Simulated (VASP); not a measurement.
All values below come from PW91 GGA, VASP's PBE PAW potentials (set 64) (plane waves; VASP 6.6.1). For the first row: Numerical set-up: 520 eV cut-off, 12×12×12 Γ-centred mesh, first-order Methfessel-Paxton smearing of 0.10 eV, potentials Al Ru_pv.

```json
[
 {"system": "RuAl (CsCl type)", "energy (eV/atom)": "-7.1055"},
 {"system": "Al (fcc)", "energy (eV/atom)": "-3.6847"},
 {"system": "Ru (hcp)", "energy (eV/atom)": "-9.2179"}
]
```

The references are the elements' solids at the same level; no temperature or zero-point terms are added.

Task: What is the formation energy per atom of RuAl?

Result: The references average (1×(-3.6847) + 1×(-9.2179))/2 = -6.4513 eV, so the formation energy is -7.1055 − (-6.4513) = -0.654 eV/atom.
